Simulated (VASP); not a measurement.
# AlWAu (P-6m2) in VASP: a series of runs

Runs on AlWAu. Level: PBE. Tasks: single point, relaxation of cell and atoms.

Everything below comes from runs of VASP 6.6.1. Logs are shortened: lines on timing, memory, paths and dates and some standing lists are left out, and cuts for length are marked.

## 1. The structure

It takes space group P-6m2 (No. 187, hexagonal). Conventional cell: a = 4.431 Å, b = 4.431 Å, c = 2.860 Å, α = 90.00°, β = 90.00°, γ = 120.00°. Around W (site symmetry -6m2) lie 2 W at 2.86 Å and 6 Al at 2.93 Å and 6 Au at 2.93 Å. Al (site symmetry -6m2) is surrounded by 3 Au at 2.56 Å and 2 Al at 2.86 Å and 6 W at 2.93 Å. Around Au (site symmetry -6m2) lie 3 Al at 2.56 Å and 2 Au at 2.86 Å and 6 W at 2.93 Å.

The cell was built by a generator and needn't be a form met in nature.

## 2. Single point, PBE

Input file INCAR:

```
PREC = Accurate
ENCUT = 520
EDIFF = 1E-6
ISMEAR = 0
SIGMA = 0.1
LREAL = F
LASPH = T
NELM = 100
ALGO = Normal
ISIF = 2
LWAVE = F
LCHARG = F
GGA = PE
NBANDS = 21
```

Input file KPOINTS:

```
Automatic mesh
0
Gamma
  6 6 6
```

Input file POSCAR:

```
AlWAu
1.0
    4.4309698555      0.0000033781      0.0000000000
   -2.2154878533      3.8373307692      0.0000000000
    0.0000000000      0.0000000000      2.8595652617
W Al Au
1 1 1
Direct
    0.0000000000      0.0000000000      0.0000000000
    0.3333333333      0.6666666667      0.5000000000
    0.6666666667      0.3333333333      0.5000000000
```

Potentials or basis: VASP PAW PBE potentials, release 64 (W_sv, Al, Au).

The run is started by

```
$ cat potpaw_PBE.64/W_sv/POTCAR potpaw_PBE.64/Al/POTCAR potpaw_PBE.64/Au/POTCAR > POTCAR
$ mpirun -np 1 vasp_std > vasp.out
```

OUTCAR:

```text
PREC = Accurate
   ENCUT = 520
   EDIFF = 1E-6
   ISMEAR = 0
   LREAL = F
   LASPH = T
   NELM = 100
   ISIF = 2
   GGA = PE

 ion  position               nearest neighbor table
   1  0.000  0.000  0.000-   2 2.93   3 2.93   2 2.93   3 2.93   3 2.93   3 2.93   2 2.93   2 2.93
                             3 2.93   3 2.93   2 2.93   2 2.93
   2  0.333  0.667  0.500-   3 2.56   3 2.56   3 2.56   1 2.93   1 2.93   1 2.93   1 2.93   1 2.93
                             1 2.93
   3  0.667  0.333  0.500-   2 2.56   2 2.56   2 2.56   1 2.93   1 2.93   1 2.93   1 2.93   1 2.93
                             1 2.93

  LATTYP: Found a hexagonal cell.
 ALAT       =     4.4309698555
 C/A-ratio  =     0.6453587713

  Lattice vectors:

 A1 = (   4.4309698555,   0.0000033781,   0.0000000000)
 A2 = (  -2.2154878533,   3.8373307692,   0.0000000000)
 A3 = (   0.0000000000,   0.0000000000,   2.8595652617)

Analysis of symmetry for initial positions (statically):
=====================================================================
 Subroutine PRICEL returns:
 Original cell was already a primitive cell.

 Routine SETGRP: Setting up the symmetry group for a
 hexagonal supercell.

 Subroutine GETGRP returns: Found 12 space group operations
 (whereof 12 operations were pure point group operations)
 out of a pool of 24 trial point group operations.

The static configuration has the point symmetry D_3h.

Analysis of symmetry for dynamics (positions and initial velocities):
=====================================================================
 Subroutine PRICEL returns:
 Original cell was already a primitive cell.

 Routine SETGRP: Setting up the symmetry group for a
 hexagonal supercell.

 Subroutine GETGRP returns: Found 12 space group operations
 (whereof 12 operations were pure point group operations)
 out of a pool of 24 trial point group operations.

The dynamic configuration has the point symmetry D_3h.

 Subroutine INISYM returns: Found 12 space group operations
 (whereof 12 operations are pure point group operations),
 and found     1 'primitive' translations

----------------------------------------------------------------------------------------

                                     Primitive cell

  volume of cell :      48.6215

  direct lattice vectors                    reciprocal lattice vectors
     4.430969855  0.000003378  0.000000000     0.225684126  0.130299020  0.000000000
    -2.215487853  3.837330769  0.000000000    -0.000000199  0.260597697  0.000000000
     0.000000000  0.000000000  2.859565262     0.000000000  0.000000000  0.349703507

  length of vectors
     4.430969856  4.430969856  2.859565262     0.260597697  0.260597697  0.349703507

  position of ions in fractional coordinates (direct lattice)
     0.000000000  0.000000000  0.000000000
     0.333333333  0.666666667  0.500000000
     0.666666667  0.333333333  0.500000000

  ion indices of the primitive-cell ions
   primitive index   ion index
                 1           1
                 2           2
                 3           3

----------------------------------------------------------------------------------------

 KPOINTS: Automatic mesh

Automatic generation of k-mesh.
 Grid dimensions read from file:
 generate k-points for:    6    6    6

 Generating k-lattice:

  Cartesian coordinates                     Fractional coordinates (reciprocal lattice)
     0.037614021  0.021716503  0.000000000     0.166666667  0.000000000  0.000000000
    -0.000000033  0.043432949  0.000000000     0.000000000  0.166666667  0.000000000
     0.000000000  0.000000000  0.058283918     0.000000000  0.000000000  0.166666667

  Length of vectors
     0.043432949  0.043432949  0.058283918

  Shift w.r.t. Gamma in fractional coordinates (k-lattice)
     0.000000000  0.000000000  0.000000000

 Subroutine IBZKPT returns following result:
 ===========================================

 Found     28 irreducible k-points:

 Following reciprocal coordinates:
            Coordinates               Weight
  0.000000  0.000000  0.000000      1.000000
  0.166667  0.000000  0.000000      6.000000
  0.333333 -0.000000  0.000000      6.000000
  0.500000  0.000000  0.000000      3.000000
  0.166667  0.166667  0.000000      6.000000
  0.333333  0.166667  0.000000     12.000000
[... 16 lines left out ...]
  0.166667  0.000000  0.500000      6.000000
  0.333333 -0.000000  0.500000      6.000000
 [... further k-points ...]
   k-points           NKPTS =     28   k-points in BZ     NKDIM =     28   number of bands    NBANDS=     21
   number of dos      NEDOS =    301   number of ions     NIONS =      3
   total plane-waves  NPLWV =  31104
   dimension x,y,z NGX =    36 NGY =   36 NGZ =   24
   dimension x,y,z NGXF=    72 NGYF=   72 NGZF=   48
   ions per type =               1   1   1
   NGX,Y,Z   is equivalent  to a cutoff of  13.51, 13.51, 13.95 a.u.
   NGXF,Y,Z  is equivalent  to a cutoff of  27.01, 27.01, 27.91 a.u.
 SYSTEM =  unknown system
   PREC   = accura    normal or accurate (medium, high low for compatibility)
   ISTART =      0    job   : 0-new  1-cont  2-samecut
   ICHARG =      2    charge: 1-file 2-atom 10-const
   ISPIN  =      1    spin polarized calculation?
   LNONCOLLINEAR =      F non collinear calculations
   LSORBIT =      F    spin-orbit coupling
   LASPH  =      T    aspherical Exc in radial PAW
   ENCUT  =  520.0 eV  38.22 Ry    6.18 a.u.   8.24  8.24  5.32*2*pi/ulx,y,z
   NELM   =    100;   NELMIN=  2; NELMDL= -5     # of ELM steps
   EDIFF  = 0.1E-05   stopping-criterion for ELM
   LREAL  =      F    real-space projection
   EDIFFG = 0.1E-04   stopping-criterion for IOM
   NSW    =      0    number of steps for IOM
   IBRION =     -1    ionic relax: 0-MD 1-quasi-New 2-CG
   NFREE  =      0    steps in history (QN), initial steepest desc. (CG)
   ISIF   =      2    stress and relaxation
   ISYM   =      2    0-nonsym 1-usesym 2-fastsym
   POTIM  = 0.5000    time-step for ionic-motion
   TEBEG  =    0.0;   TEEND  =   0.0 temperature during run
   PSTRESS=    0.0 pullay stress
   NELECT =      28.0000    total number of electrons
   NUPDOWN=      -1.0000    fix difference up-down
   EMIN   =  10.00;   EMAX   =-10.00  energy-range for DOS
   EFERMI =   0.00;   METHOD = LEGACY
   ISMEAR =     0;   SIGMA  =   0.10  broadening in eV -4-tet -1-fermi 0-gaus
   EFERMI_NEDOS =   21; number of points for ismear=-14 and -15
   IALGO  =     38    algorithm
   IMIX   =      4    mixing-type and parameters
     AMIX     =   0.40;   BMIX     =  1.00
     AMIX_MAG =   1.60;   BMIX_MAG =  1.00
  volume/ion in A,a.u.               =      16.21       109.37
  Fermi-wavevector in a.u.,A,eV,Ry     =   1.362024  2.573852 25.240296  1.855109
  Thomas-Fermi vector in A             =   2.488549
   LORBIT       =      0    0 simple, 1 ext, 2 COOP (PROOUT), +10 PAW based schemes
   GGA     = PE    functional components
   LHFCALC =     F    Hartree Fock is set to
   AEXX    =    0.0000 exact exchange contribution
   IVDW    =     0    specifies the selected vdW correction
   LEPSILON=     F    determine dielectric tensor
   LRPA    =     F    only Hartree local field effects (RPA)
 non-spin polarized calculation
 Gauss-broadening in eV      SIGMA  =   0.10
  energy-cutoff  :      520.00
  volume of cell :       48.62
 maximum number of plane-waves:      1337
 NGX is ok and might be reduce to    36
   NGX = 17   NGY = 17   NGZ = 11

 number of electron      28.0000000 magnetization

 Free energy of the ion-electron system (eV)
  ---------------------------------------------------
  ext. energy  EPLUGINS =         0.00000000
  ---------------------------------------------------
  free energy    TOTEN  =       -19.26573194 eV

  energy without entropy =      -19.24899518  energy(sigma->0) =      -19.25736356

 E-fermi :   9.9345     XC(G=0): -12.2918

 val. band max:        9.8974488964   @ k =   0.5000   0.0000   0.3333
 cond. band min:       9.9728430796   @ k =   0.1667   0.0000   0.3333
 fundamental gap:      0.0753941832
 Fermi energy:         9.9345250404

 k-point     1 :       0.0000    0.0000    0.0000
  band No.  band energies     occupation
      1     -64.3467      2.00000
      2     -28.5775      2.00000
      3     -28.5775      2.00000
      4     -28.1282      2.00000
      5      -0.6586      2.00000
      6       3.2016      2.00000
[... 13 lines left out ...]
     20      16.4200      0.00000
     21      16.6944      0.00000

 k-point     2 :       0.1667    0.0000    0.0000
  band No.  band energies     occupation
      1     -64.3467      2.00000
      2     -28.5794      2.00000
      3     -28.5777      2.00000
      4     -28.1282      2.00000
      5      -0.3020      2.00000
      6       3.1988      2.00000
[... 13 lines left out ...]
     20      17.4966      0.00000
     21      18.3814      0.00000

 k-point     3 :       0.3333   -0.0000    0.0000
  band No.  band energies     occupation
      1     -64.3466      2.00000
      2     -28.5832      2.00000
      3     -28.5782      2.00000
      4     -28.1283      2.00000
      5       0.6932      2.00000
      6       2.8131      2.00000
[... 13 lines left out ...]
     20      19.0953      0.00000
     21      19.8373      0.00000
[... 457 lines left out ...]
 k-point    23 :       0.1667    0.0000    0.5000
  band No.  band energies     occupation
      1     -64.3134      2.00000
      2     -28.7062      2.00000
      3     -28.5157      2.00000
      4     -28.5151      2.00000
      5       2.8749      2.00000
      6       3.3206      2.00000
[... 13 lines left out ...]
     20      17.0225      0.00000
     21      17.1312      0.00000

 k-point    24 :       0.3333   -0.0000    0.5000
  band No.  band energies     occupation
      1     -64.3134      2.00000
      2     -28.7051      2.00000
      3     -28.5179      2.00000
      4     -28.5160      2.00000
      5       2.9332      2.00000
      6       3.1196      2.00000
[... 13 lines left out ...]
     20      15.9627      0.00000
     21      16.8279      0.00000

 [... further k-points ...]

------------------------ aborting loop because EDIFF is reached ----------------------------------------

  FORCE on cell =-STRESS in cart. coord.  units (eV):
  Direction    XX          YY          ZZ          XY          YZ          ZX
  --------------------------------------------------------------------------------------
  -------------------------------------------------------------------------------------
  Total        0.0076981      0.0076981     -0.0270242     -0.0000000      0.0000000     -0.0000000
  in kB        0.2536677      0.2536677     -0.8905033     -0.0000000      0.0000000     -0.0000000
  external PRESSURE =      -0.1277226 kB  Pullay stress =       0.0000000 kB

 VOLUME and BASIS-vectors are now :
 -----------------------------------------------------------------------------
  energy-cutoff  :      520.00
  volume of cell :       48.62
      direct lattice vectors                 reciprocal lattice vectors
     4.430969855  0.000003378  0.000000000     0.225684126  0.130299020  0.000000000
    -2.215487853  3.837330769  0.000000000    -0.000000199  0.260597697  0.000000000
     0.000000000  0.000000000  2.859565262     0.000000000  0.000000000  0.349703507

 POSITION                                       TOTAL-FORCE (eV/Angst)
 -----------------------------------------------------------------------------------
      0.00000      0.00000      0.00000         0.000000      0.000000      0.000000
     -0.00000      2.55822      1.42978        -0.000000      0.000000      0.000000
      2.21548      1.27911      1.42978         0.000000     -0.000000      0.000000
 -----------------------------------------------------------------------------------
    total drift:                               -0.000000      0.000000     -0.000000

  FREE ENERGIE OF THE ION-ELECTRON SYSTEM (eV)
  ---------------------------------------------------
  free  energy   TOTEN  =       -19.2657319411 eV

  energy  without entropy=      -19.2489951835  energy(sigma->0) =      -19.25736356
```

It took 11 s on 1 thread of Intel Xeon 6975P-C (Granite Rapids), shared host; peak memory 0.19 GiB.

Results:

* Free energy: -19.2657 eV
* Pressure: 0.0 GPa
* Band gap on the k mesh: none (metal or under the smearing width)

Caveat: the k mesh is coarse (spacing up to 0.37 Å⁻¹), so the values aren't converged.

## 3. Relaxation of cell and atoms, PBE

This run uses another cell than the first one, of 16.45 Å³/atom, 1.015 times its volume.

Input file INCAR:

```
SYSTEM = AlWAu
PREC = Accurate ; ENCUT = 600
EDIFF = 1E-6 ; ISMEAR = 0
SIGMA = 0.1 ; LREAL = .False.
LASPH = .True. ; NELM = 80
ALGO = Normal ; ISIF = 3
LWAVE = .False. ; LCHARG = .False.
GGA = PE ; IBRION = 2
NSW = 100 ; EDIFFG = -0.05
```

Input file KPOINTS:

```
regular mesh
0
Gamma
  6 6 6
  0 0 0
```

Input file POSCAR:

```
AlWAu
1.0
    3.7864300000      0.0000000000      0.0000000000
   -1.8932200000      3.2791500000      0.0000000000
    0.0000000000      0.0000000000      3.9757600000
W Al Au
1 1 1
Direct
    0.0000000000      0.0000000000      0.0000000000
    0.3333333300      0.6666666700      0.5000000000
    0.6666666700      0.3333333300      0.5000000000
```

Potentials or basis: VASP PAW PBE potentials, release 64 (W_sv, Al, Au).

The run is started by

```
$ cat potpaw_PBE.64/W_sv/POTCAR potpaw_PBE.64/Al/POTCAR potpaw_PBE.64/Au/POTCAR > POTCAR
$ mpirun -np 1 vasp_std > vasp.out
```

Wall time 2.2 min (1 thread of Intel Xeon 6975P-C (Granite Rapids), shared host); peak memory 0.21 GiB.

The run converged. Its results:

```
Free energy                            : -19.2622 eV
Relaxed volume                         : 16.19 Å³/atom
Relaxed cell                           : a = 4.427 Å, b = 4.427 Å, c = 2.862 Å, α = 90.00°, β = 90.00°, γ = 120.00°
Space group after relaxing (to 0.05 Å) : P-6m2 (No. 187)
Energy gained by relaxing              : 745.4 meV/atom
Ionic steps                            : 15
Pressure after relaxing                : 0.2 GPa
Band gap on the k mesh                 : none (metal or under the smearing width)
```

Stress tensor (GPa, compression positive):
```
 0.33  0.00  0.00
 0.00  0.33  0.00
 0.00  0.00 -0.06
```

The path:
| step | energy change (eV) | largest force (eV/Å) | pressure (GPa) | volume (Å³) |
| --- | --- | --- | --- | --- |
| 1 | 0.0000 | 0.0000 | 16.91 | 49.36 |
| 2 | -0.5500 | 0.0000 | -21.43 | 61.78 |
| 3 | -0.9002 | 0.0000 | -11.59 | 56.43 |
| 4 | -1.6862 | 0.0000 | -2.49 | 50.51 |
| 5 | -0.1862 | 0.0000 | 63.40 | 39.69 |
| 6 | -1.9174 | 0.0000 | 2.15 | 48.68 |
| 7 | -1.9695 | 0.0000 | 21.67 | 44.32 |
| 8 | -2.0845 | 0.0000 | 9.88 | 46.50 |
| 9 | -2.0891 | 0.0000 | 11.84 | 46.05 |
| 10 | -1.9402 | 0.0000 | 7.35 | 47.46 |
| 11 | -2.1845 | 0.0000 | 8.58 | 46.66 |
| 12 | -2.2107 | 0.0000 | -4.82 | 49.97 |
| 13 | -2.2356 | 0.0000 | 0.23 | 48.56 |
| 14 | -2.2356 | 0.0000 | 0.36 | 48.52 |
| 15 | -2.2363 | 0.0000 | 0.20 | 48.57 |

Final structure:
```
CELL_PARAMETERS angstrom
4.42705 0.00000 0.00000
-2.21353 3.83395 0.00000
0.00000 0.00000 2.86169
ATOMIC_POSITIONS crystal
W 0.00000 0.00000 0.00000
Al 0.33333 0.66667 0.50000
Au 0.66667 0.33333 0.50000
```

Levels at points of the mesh, in eV from the Fermi level:
| k point | band 11 | band 12 | band 13 | band 14 | band 15 | band 16 | band 17 | band 18 |
| --- | --- | --- | --- | --- | --- | --- | --- | --- |
| (0.00, 0.00, 0.00) | -2.87 | -2.76 | -2.76 | 1.41 | 1.86 | 1.86 | 3.23 | 3.23 |
| (0.50, 0.00, 0.00) | -4.26 | -2.40 | -1.78 | -0.47 | -0.44 | 1.40 | 2.03 | 4.57 |
| (0.00, 0.00, 0.50) | -1.36 | -1.09 | -1.09 | 0.43 | 0.43 | 3.90 | 3.95 | 3.95 |
| (0.50, 0.00, 0.50) | -3.17 | -2.09 | -1.89 | -1.03 | 0.23 | 1.03 | 3.51 | 5.36 |

Caveat: the relaxation stopped at a loose force limit of 0.05 eV/Å, so its end isn't a converged minimum. The run has no spin-orbit coupling, so splittings on Au, W are missing.
